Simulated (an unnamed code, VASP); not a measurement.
# HfTe2: VASP beside the unnamed code, part 2 of 2

Wanted: the spread between two codes on one cell, functional and k mesh. The cell is taken from a series of runs on this material, whose earlier steps may have relaxed, scaled, displaced or heated it; both programs get it as it stands.

VASP 6.6.1 and the unnamed code.

So far: Starting point; the unnamed code: zone-centre phonons, LDA.

## 3. VASP: zone-centre phonons, LDA

Level of this step: LDA; plane waves and PAW (Hf_pv, Te) (VASP).

The same cell, functional (in two slightly different forms), mesh and smearing now go to VASP, with its own data sets.

Lines of VASP's logs that name or quote its potential files are left out.

File INCAR:

```
SYSTEM = HfTe2
PREC = Accurate
ENCUT = 500
EDIFF = 1E-08
NELM = 120
ISMEAR = 0
SIGMA = 0.02
LREAL = .FALSE.
ALGO = Normal
GGA = PW92
NBANDS = 17
LASPH = .TRUE.
LORBIT = 11
LWAVE = .FALSE.
LCHARG = .FALSE.
ISIF = 2
IBRION = 8
GGA_COMPAT = .FALSE.
NELMDL = -8
KPAR = 2
```

File POSCAR:

```
HfTe2
1.0
    3.8019208911      0.0000000000      0.0000000000
   -1.9009604455      3.2596344741      0.0000000000
    0.0000000000      0.0000000000     31.0000000000
Hf Te
1 2
Direct
    0.3314973352      0.6629946704      0.3225806452
    0.6675846657      0.3351693314      0.3818403023
    0.6675846657      0.3351693314      0.2633209882
```

File KPOINTS:

```
Automatic mesh
0
Gamma
12 12 1
0 0 0
```

Potentials, in the order of the species: Hf_pv and Te (LDA family, release 64).

The run is started by

```
$ mpirun -np 2 vasp_std
```

Numbers of over 12 decimals in the logs are rounded to 6 here.

Log:

```text
[banner, memory and clock lines left out]
running    2 mpi-ranks, on    1 nodes
 distrk:  each k-point on    1 cores,    2 groups
 distr:  one band on    1 cores,    1 groups

 POSCAR found type information on POSCAR HfTe
 POSCAR found :  2 types and       3 ions
|                                                                             |
|               ----> ADVICE to this user running VASP <----                  |
|                                                                             |
|     You enforced a specific xc type in the INCAR file but a different       |
|     [... a line on the potential file left out ...]
|     I HOPE YOU KNOW WHAT YOU ARE DOING!                                     |
|                                                                             |

 LDA part: xc-table for (Slater(with rela. corr.)+PW92), standard interpolation
 POSCAR, INCAR and KPOINTS ok, starting setup
 FFT: planning ... GRIDC
 FFT: planning ... GRID_SOFT
 FFT: planning ... GRID
 WAVECAR not read
 entering main loop
       N       E                     dE             d eps       ncg     rms          rms(c)
DAV:   1     0.957118700246E+02    0.95712E+02   -0.85179E+03  1814   0.864E+02
DAV:   2    -0.111806622193E+02   -0.10689E+03   -0.10491E+03  2000   0.149E+02
DAV:   3    -0.207946454845E+02   -0.96140E+01   -0.95710E+01  2199   0.445E+01
DAV:   4    -0.210365861875E+02   -0.24194E+00   -0.24165E+00  2355   0.784E+00
DAV:   5    -0.210399466105E+02   -0.33604E-02   -0.33596E-02  2287   0.939E-01
DAV:   6    -0.210400264835E+02   -0.79873E-04   -0.79870E-04  2360   0.109E-01
DAV:   7    -0.210400279558E+02   -0.14723E-05   -0.14722E-05  2310   0.156E-02
DAV:   8    -0.210400279926E+02   -0.36769E-07   -0.36660E-07  2376   0.203E-03    0.444E+01
DAV:   9    -0.202478339477E+02    0.79219E+00   -0.28127E+00  1611   0.702E+00    0.314E+01
DAV:  10    -0.202353572476E+02    0.12477E-01   -0.19085E+00  1839   0.652E+00    0.116E+01
DAV:  11    -0.201117471426E+02    0.12361E+00   -0.57581E-01  1790   0.321E+00    0.901E-01
DAV:  12    -0.201114130569E+02    0.33409E-03   -0.35646E-02  1902   0.895E-01    0.121E+00
DAV:  13    -0.201110323257E+02    0.38073E-03   -0.52331E-03  1775   0.362E-01    0.255E-01
DAV:  14    -0.201111594412E+02   -0.12712E-03   -0.77981E-04  1841   0.145E-01    0.430E-01
[...]
DAV:  25    -0.201120823220E+02   -0.21904E-05   -0.48665E-08  1739   0.577E-04    0.560E-04
DAV:  26    -0.201120844462E+02   -0.21241E-05   -0.50225E-08  1455   0.495E-04    0.106E-03
DAV:  27    -0.201120849907E+02   -0.54455E-06   -0.61760E-09  1553   0.190E-04    0.479E-04
DAV:  28    -0.201120852616E+02   -0.27090E-06   -0.94706E-10  1519   0.134E-04    0.670E-05
DAV:  29    -0.201120853906E+02   -0.12903E-06   -0.16891E-10  1471   0.773E-05    0.103E-04
DAV:  30    -0.201120854390E+02   -0.48320E-07    0.27827E-10  1388   0.457E-05    0.635E-05
DAV:  31    -0.201120854500E+02   -0.10988E-07    0.61388E-10  1220   0.206E-05    0.173E-05
DAV:  32    -0.201120854528E+02   -0.28274E-08    0.64777E-10   847   0.109E-05
   1 F= -.20112085E+02 E0= -.20111956E+02  d E =-.259087E-03
 Linear response reoptimize wavefunctions to high precision
DAV:   1    -0.201120854537E+02   -0.95088E-09    0.65155E-10  1336   0.638E-06
DAV:   2    -0.201120854538E+02   -0.58208E-10    0.65669E-10   794   0.233E-06
 Linear response DOF=           6
 Linear response progress:
  Degree of freedom:   1/  6
       N       E                     dE             d eps       ncg     rms          rms(c)
RMM:   1    -0.210572097353E+00   -0.21057E+00    0.48485E+00  2726   0.128E+01
RMM:   2    -0.219551432541E+00   -0.89793E-02   -0.39496E-02  3832   0.122E+00    0.696E-01
RMM:   3    -0.219302247075E+00    0.24919E-03   -0.22856E-03  5323   0.217E-01    0.349E-01
RMM:   4    -0.219012863453E+00    0.28938E-03   -0.22281E-04  5433   0.663E-02    0.198E-01
RMM:   5    -0.218818254276E+00    0.19461E-03   -0.39106E-05  5461   0.330E-02    0.238E-02
RMM:   6    -0.218806730861E+00    0.11523E-04   -0.43871E-06  5512   0.977E-03    0.115E-02
RMM:   7    -0.218804929019E+00    0.18018E-05   -0.10414E-06  5868   0.307E-03    0.645E-03
RMM:   8    -0.218803336015E+00    0.15930E-05    0.87143E-07  5761   0.116E-03    0.132E-03
RMM:   9    -0.218802803596E+00    0.53242E-06    0.81422E-07  5922   0.526E-04    0.148E-04
RMM:  10    -0.218802572096E+00    0.23150E-06    0.51083E-07  6126   0.232E-04    0.116E-04
RMM:  11    -0.218802467068E+00    0.10503E-06    0.29999E-07  5817   0.128E-04    0.208E-05
RMM:  12    -0.218802432761E+00    0.34306E-07    0.26126E-07  6027   0.748E-05    0.413E-05
RMM:  13    -0.218802366818E+00    0.65943E-07    0.14583E-07  5957   0.499E-05    0.525E-06
RMM:  14    -0.218802380794E+00   -0.13975E-07    0.82365E-08  5597   0.302E-05    0.828E-06
RMM:  15    -0.218802382253E+00   -0.14593E-08    0.57045E-08  4278   0.191E-05    0.110E-05
 first order change of Fermi-energy   0.37863E-03
 force on displaced ion       1 direction 1 :  -2.804  -0.000   0.000
 Linear response progress:
  Degree of freedom:   2/  6
       N       E                     dE             d eps       ncg     rms          rms(c)
RMM:   1    -0.210220943205E+00   -0.21022E+00    0.48385E+00  1577   0.129E+01
RMM:   2    -0.219175509568E+00   -0.89546E-02   -0.39311E-02  2231   0.122E+00    0.622E-01
[...]
RMM:   3    -0.265040329589E+00    0.85394E-03   -0.33385E-03  2997   0.265E-01    0.230E-01
RMM:   4    -0.264697882507E+00    0.34245E-03   -0.38537E-04  3148   0.868E-02    0.174E-01
RMM:   5    -0.264463312445E+00    0.23457E-03   -0.99021E-05  3163   0.457E-02    0.875E-02
RMM:   6    -0.264355768020E+00    0.10754E-03   -0.41109E-05  2842   0.282E-02    0.720E-03
RMM:   7    -0.264363972755E+00   -0.82047E-05   -0.10593E-05  3298   0.961E-03    0.105E-02
RMM:   8    -0.264368577497E+00   -0.46047E-05    0.18949E-05  3366   0.424E-03    0.928E-03
RMM:   9    -0.264374742869E+00   -0.61654E-05    0.16132E-05  3078   0.345E-03    0.137E-03
RMM:  10    -0.264374010255E+00    0.73261E-06    0.11986E-05  3066   0.180E-03    0.218E-03
RMM:  11    -0.264373508860E+00    0.50139E-06    0.88836E-06  2985   0.110E-03    0.165E-03
RMM:  12    -0.264373049005E+00    0.45986E-06    0.58819E-06  3068   0.737E-04    0.209E-03
RMM:  13    -0.264373087541E+00   -0.38536E-07    0.40558E-06  3329   0.406E-04    0.413E-04
RMM:  14    -0.264372729808E+00    0.35773E-06    0.21696E-06  2920   0.375E-04    0.806E-04
RMM:  15    -0.264372685092E+00    0.44716E-07    0.13447E-06  3310   0.187E-04    0.570E-04
RMM:  16    -0.264372677390E+00    0.77026E-08    0.67839E-07  2979   0.130E-04    0.174E-04
RMM:  17    -0.264372636687E+00    0.40703E-07    0.47283E-07  3093   0.101E-04    0.146E-04
RMM:  18    -0.264372631133E+00    0.55535E-08    0.32599E-07  3079   0.639E-05    0.169E-04
RMM:  19    -0.264372611852E+00    0.19282E-07    0.25311E-07  3137   0.491E-05    0.483E-05
RMM:  20    -0.264372604405E+00    0.74460E-08    0.16307E-07  3068   0.374E-05    0.559E-05
RMM:  21    -0.264372602536E+00    0.18698E-08    0.82623E-08  3037   0.218E-05    0.241E-05
 first order change of Fermi-energy   0.12341E-03
 force on displaced ion       1 direction 3 :   0.000   0.001 -12.811
 Linear response progress:
  Degree of freedom:   4/  6
       N       E                     dE             d eps       ncg     rms          rms(c)
RMM:   1    -0.428999398437E-01   -0.42900E-01    0.40379E-02  6147   0.103E+00
RMM:   2    -0.438756770822E-01   -0.97574E-03   -0.19751E-03  4571   0.238E-01    0.329E-01
RMM:   3    -0.439694136810E-01   -0.93737E-04   -0.28285E-04  4364   0.889E-02    0.201E-01
RMM:   4    -0.442154936261E-01   -0.24608E-03   -0.11803E-04  4256   0.556E-02    0.900E-03
RMM:   5    -0.441940770481E-01    0.21417E-04   -0.66379E-06  4585   0.150E-02    0.528E-03
RMM:   6    -0.441807330850E-01    0.13344E-04   -0.10807E-06  4546   0.563E-03    0.262E-03
RMM:   7    -0.441786344974E-01    0.20986E-05   -0.87698E-08  4778   0.157E-03    0.174E-03
RMM:   8    -0.441780420744E-01    0.59242E-06   -0.59010E-09  4911   0.492E-04    0.753E-04
RMM:   9    -0.441784070237E-01   -0.36495E-06   -0.70499E-09  4840   0.179E-04    0.325E-04
RMM:  10    -0.441784521801E-01   -0.45156E-07   -0.22037E-09  4902   0.708E-05    0.629E-05
RMM:  11    -0.441784370579E-01    0.15122E-07   -0.41078E-09  4955   0.268E-05    0.690E-06
RMM:  12    -0.441784227735E-01    0.14284E-07    0.30477E-08  4878   0.165E-05    0.628E-06
RMM:  13    -0.441784181480E-01    0.46255E-08    0.36093E-08  4493   0.121E-05    0.110E-06
 first order change of Fermi-energy  -0.12604E-03
 force on displaced ion       2 direction 1 :  -1.640   0.018  -0.003
 Linear response progress:
  Degree of freedom:   5/  6
       N       E                     dE             d eps       ncg     rms          rms(c)
RMM:   1    -0.426597568454E-01   -0.42660E-01    0.38709E-02  3559   0.102E+00
RMM:   2    -0.435516995388E-01   -0.89194E-03   -0.19651E-03  2671   0.236E-01    0.280E-01
RMM:   3    -0.436425477209E-01   -0.90848E-04   -0.25824E-04  2512   0.863E-02    0.170E-01
RMM:   4    -0.438639528129E-01   -0.22141E-03   -0.10467E-04  2485   0.534E-02    0.891E-03
RMM:   5    -0.438484064876E-01    0.15546E-04   -0.60484E-06  2674   0.140E-02    0.522E-03
RMM:   6    -0.438378795112E-01    0.10527E-04   -0.78457E-07  2640   0.501E-03    0.337E-03
RMM:   7    -0.438344278411E-01    0.34517E-05   -0.16617E-07  2867   0.169E-03    0.236E-03
RMM:   8    -0.438343924199E-01    0.35421E-07   -0.14843E-08  2735   0.745E-04    0.634E-04
RMM:   9    -0.438339559758E-01    0.43644E-06   -0.34709E-09  2805   0.240E-04    0.191E-04
RMM:  10    -0.438341091597E-01   -0.15318E-06   -0.68820E-09  2766   0.994E-05    0.128E-04
RMM:  11    -0.438340747303E-01    0.34429E-07   -0.26770E-08  2768   0.452E-05    0.170E-05
RMM:  12    -0.438340654625E-01    0.92678E-08   -0.27519E-08  2678   0.224E-05    0.624E-06
 first order change of Fermi-energy  -0.60739E-01
 force on displaced ion       2 direction 2 :  -0.000  -2.072   0.138
 Linear response progress:
  Degree of freedom:   6/  6
       N       E                     dE             d eps       ncg     rms          rms(c)
RMM:   1    -0.822279385972E-01   -0.82228E-01    0.63723E-02  3508   0.110E+00
RMM:   2    -0.820871351227E-01    0.14080E-03   -0.26412E-03  2781   0.261E-01    0.461E-01
RMM:   3    -0.818822130315E-01    0.20492E-03   -0.51177E-04  2488   0.106E-01    0.254E-01
RMM:   4    -0.818509945161E-01    0.31219E-04   -0.16024E-04  2425   0.556E-02    0.789E-02
RMM:   5    -0.818372972964E-01    0.13697E-04   -0.31669E-05  2492   0.260E-02    0.143E-02
RMM:   6    -0.818290286261E-01    0.82687E-05   -0.19080E-06  2659   0.790E-03    0.854E-03
RMM:   7    -0.818243595828E-01    0.46690E-05   -0.55576E-07  2648   0.398E-03    0.291E-03
RMM:   8    -0.818257269274E-01   -0.13673E-05   -0.52949E-08  2608   0.133E-03    0.221E-03
RMM:   9    -0.818274469100E-01   -0.17200E-05   -0.42460E-08  2701   0.875E-04    0.829E-04
RMM:  10    -0.818281735950E-01   -0.72669E-06   -0.12091E-08  2560   0.451E-04    0.260E-04
RMM:  11    -0.818286645374E-01   -0.49094E-06   -0.29489E-09  2736   0.249E-04    0.131E-04
RMM:  12    -0.818298635264E-01   -0.11990E-05   -0.49422E-08  2774   0.498E-04    0.371E-04
RMM:  13    -0.818299160652E-01   -0.52539E-07   -0.35809E-10  2806   0.117E-04    0.155E-04
RMM:  14    -0.818301535445E-01   -0.23748E-06   -0.53076E-09  2774   0.149E-04    0.999E-05
RMM:  15    -0.818302430183E-01   -0.89474E-07   -0.31895E-09  2830   0.112E-04    0.544E-05
RMM:  16    -0.818302650925E-01   -0.22074E-07   -0.62472E-09  2820   0.721E-05    0.392E-05
RMM:  17    -0.818302721659E-01   -0.70734E-08    0.97340E-09  2828   0.348E-05    0.257E-05
 first order change of Fermi-energy   0.51595E+00
 force on displaced ion       2 direction 3 :   0.000   0.173  -9.244
 Linear response finished
```

From OUTCAR (step 3):

```text
ion  position               nearest neighbor table
   1  0.331  0.663  0.323-   3 2.85   3 2.85   2 2.85   2 2.85   3 2.86   2 2.86
   2  0.668  0.335  0.382-   1 2.85   1 2.85   1 2.86   3 3.67
   3  0.668  0.335  0.263-   1 2.85   1 2.85   1 2.86   2 3.67

  LATTYP: Found a base centered orthorhombic cell.
 ALAT       =     3.8019208911
 B/A-ratio  =     1.7147302995
 C/A-ratio  =     8.1537730237

 Subroutine GETGRP returns: Found  4 space group operations
 (whereof  2 operations were pure point group operations)

The static configuration has the point symmetry C_1h.
 The point group associated with its full space group is C_2v.

 Found     43 irreducible k-points:

   k-points           NKPTS =     43   k-points in BZ     NKDIM =     43   number of bands    NBANDS=     17

   dimension x,y,z NGX =    28 NGY =   28 NGZ =  240
   dimension x,y,z NGXF=    56 NGYF=   56 NGZF=  480

   ENCUT  =  500.0 eV  36.75 Ry    6.06 a.u.   6.93  6.88 56.52*2*pi/ulx,y,z

   NELECT =      22.0000    total number of electrons

 k-points in reciprocal lattice and weights: Automatic mesh
   0.00000000  0.00000000  0.00000000       0.007
   0.08333333 -0.00000000  0.00000000       0.028
   0.16666667  0.00000000  0.00000000       0.028
   0.25000000  0.00000000  0.00000000       0.028
   0.33333333  0.00000000  0.00000000       0.028
   0.41666667 -0.00000000  0.00000000       0.028
   0.50000000  0.00000000  0.00000000       0.014
   0.00000000  0.08333333  0.00000000       0.014
   0.08333333  0.08333333  0.00000000       0.028
[...]
0.16666667  0.41666667  0.00000000       0.014
   0.00000000  0.50000000  0.00000000       0.007

 average (electrostatic) potential at core
       1 -45.8753       2 -97.3152       3 -97.3152

  Total        0.1752536      0.3298207      0.0539511      0.0000000      0.0000000      0.0000000
  in kB        0.7308762      1.3754817      0.2249973      0.0000000      0.0000000      0.0000000
  external PRESSURE =       0.7771184 kB  Pullay stress =       0.0000000 kB

  energy-cutoff  :      500.00
  volume of cell :      384.18
      direct lattice vectors                 reciprocal lattice vectors
     3.801920891  0.000000000  0.000000000     0.263024936  0.153391432  0.000000000
    -1.900960445  3.259634474  0.000000000     0.000000000  0.306782864  0.000000000
     0.000000000  0.000000000 31.000000000     0.000000000  0.000000000  0.032258065

 POSITION                                       TOTAL-FORCE (eV/Angst)
 -----------------------------------------------------------------------------------
      0.00000      2.16112     10.00000        -0.000000     -0.000675      0.000000
      1.90096      1.09253     11.83705         0.000000      0.000338      0.016711
      1.90096      1.09253      8.16295         0.000000      0.000338     -0.016711
 -----------------------------------------------------------------------------------
    total drift:                                0.000000      0.000049     -0.000004

 Eigenvectors and eigenvalues of the dynamical matrix
 ----------------------------------------------------

   1 f  =    5.459649 THz    34.303986 2PiTHz  182.114287 cm-1    22.579284 meV
             X         Y         Z           dx          dy          dz
      0.000000  2.161120 10.000000    -0.000000   -0.000000   -0.767124
      1.900960  1.092530 11.837049    -0.000000   -0.004687    0.453584
      1.900960  1.092530  8.162951     0.000000    0.004687    0.453584

   2 f  =    4.816809 THz    30.264902 2PiTHz  160.671443 cm-1    19.920711 meV
             X         Y         Z           dx          dy          dz
      0.000000  2.161120 10.000000     0.000000    0.052949   -0.000000
      1.900960  1.092530 11.837049    -0.000000   -0.030199    0.705469
      1.900960  1.092530  8.162951    -0.000000   -0.030199   -0.705469

   3 f  =    3.402033 THz    21.375606 2PiTHz  113.479617 cm-1    14.069673 meV
             X         Y         Z           dx          dy          dz
      0.000000  2.161120 10.000000     0.000000    0.762141    0.000000
      1.900960  1.092530 11.837049    -0.000000   -0.455256   -0.048089
      1.900960  1.092530  8.162951    -0.000000   -0.455256    0.048089

   4 f  =    2.533208 THz    15.916614 2PiTHz   84.498718 cm-1    10.476501 meV
             X         Y         Z           dx          dy          dz
      0.000000  2.161120 10.000000     0.773594   -0.000000    0.000000
      1.900960  1.092530 11.837049    -0.448080    0.000000    0.000000
      1.900960  1.092530  8.162951    -0.448080    0.000000   -0.000000

   5 f  =    1.925149 THz    12.096067 2PiTHz   64.216053 cm-1     7.961772 meV
             X         Y         Z           dx          dy          dz
      0.000000  2.161120 10.000000    -0.000000    0.000000   -0.000000
      1.900960  1.092530 11.837049     0.707107    0.000000    0.000000
      1.900960  1.092530  8.162951    -0.707107   -0.000000    0.000000

   6 f  =    1.759162 THz    11.053141 2PiTHz   58.679331 cm-1     7.275307 meV
             X         Y         Z           dx          dy          dz
      0.000000  2.161120 10.000000    -0.000000    0.000000   -0.005153
      1.900960  1.092530 11.837049    -0.000000    0.707091    0.002949
      1.900960  1.092530  8.162951     0.000000   -0.707091    0.002949

   7 f/i=    0.000415 THz     0.002609 2PiTHz    0.013849 cm-1     0.001717 meV
             X         Y         Z           dx          dy          dz
      0.000000  2.161120 10.000000    -0.000000   -0.000000    0.641478
      1.900960  1.092530 11.837049    -0.000000    0.000075    0.542451
      1.900960  1.092530  8.162951    -0.000000   -0.000075    0.542451

   8 f/i=    0.017793 THz     0.111799 2PiTHz    0.593523 cm-1     0.073587 meV
             X         Y         Z           dx          dy          dz
      0.000000  2.161120 10.000000     0.000000   -0.645242   -0.000000
      1.900960  1.092530 11.837049     0.000000   -0.540213    0.001090
      1.900960  1.092530  8.162951     0.000000   -0.540213   -0.001090

   9 f/i=    0.025812 THz     0.162181 2PiTHz    0.860994 cm-1     0.106750 meV
             X         Y         Z           dx          dy          dz
      0.000000  2.161120 10.000000     0.633681    0.000000    0.000000
      1.900960  1.092530 11.837049     0.547014    0.000000    0.000000
      1.900960  1.092530  8.162951     0.547014    0.000000    0.000000

 ELASTIC MODULI CONTR FROM IONIC RELAXATION (kBar)
 Direction    XX          YY          ZZ          XY          YZ          ZX
 --------------------------------------------------------------------------------
 XX         -52.0336     -5.1358   -108.8808     -0.0000      0.0000     -0.0000
 YY          -5.1358    -83.0165   -106.6260     -0.0000     -0.0000     -0.0000
 ZZ        -108.8808   -106.6260   -339.2491     -0.0000      0.0000     -0.0000
 XY          -0.0000     -0.0000     -0.0000    -95.8444      0.0000     -0.0000
 YZ           0.0000     -0.0000      0.0000      0.0000    -39.0482     -0.0000
 ZX          -0.0000     -0.0000     -0.0000     -0.0000     -0.0000    -47.5586
 --------------------------------------------------------------------------------
```

## 4. Comparison

Known differences besides the potentials themselves: the unnamed code cuts the interaction across the vacuum, VASP repeats the sheet without a dipole correction; the data sets hold 58 valence electrons in the unnamed code (on its PAW soft_1 files) and 22 in VASP; the cutoff is 420 eV in the unnamed code and 500 eV in VASP; VASP's log shows a relativistic correction to its local exchange, the unnamed code's none. Total energies have different zeros and are not compared.

The two programs side by side:

| quantity | unnamed code | VASP | difference |
| --- | --- | --- | --- |
| optical mode 1 (cm⁻¹) | 59.1 | 58.7 | +0.79 % |
| optical mode 2 (cm⁻¹) | 64.5 | 64.2 | +0.49 % |
| optical mode 3 (cm⁻¹) | 82.0 | 84.5 | -2.95 % |
| optical mode 4 (cm⁻¹) | 116.7 | 113.5 | +2.87 % |
| optical mode 5 (cm⁻¹) | 160.2 | 160.7 | -0.31 % |
| optical mode 6 (cm⁻¹) | 182.7 | 182.1 | +0.33 % |

Modes are paired by rising frequency, not by their patterns, so a pair may set unlike modes beside each other; they are those without the splitting of longitudinal modes. Where the cell holds vacuum, a pressure given here is an average over it and none of the material.

## 5. Results

```yaml
r_m_s_difference_of_the_optical_zone_centre_modes_each_program_s_sorted_by_frequency_zone_centre_phonons_lda: 1.7 cm⁻¹
difference_in_optical_mode_3_zone_centre_phonons_lda: -2.9 %
```

**Reading.** The r.m.s. difference of the optical zone-centre modes, each program's sorted by frequency is 1.7 cm⁻¹ (zone-centre phonons, LDA). The data sets hold unlike numbers of valence electrons (58 in the unnamed code and 22 in VASP), so part of the differences may come from the potentials. Among the rows given in per cent, the largest difference of the zone-centre phonons, LDA pair is in optical mode 3, -2.9 %. Such differences can come from data sets, numerical settings and the points named under the comparisons, not from the functional's error against experiment.

[Lines on the potential files, build, host, timing and source positions are cut from VASP's logs without a mark.]

[Logs are printed without paths, hosts, clocks, repeated set-up lines and the standing remarks that a program may print on its own settings, such as how far it seeks lower states.]

[Hosts, paths, dates, database ids (printed as entryN), source tags and the programs' standing remarks are cut or masked in the printed files.]

[VASP runs that did not converge can be left out without a line of their own.]
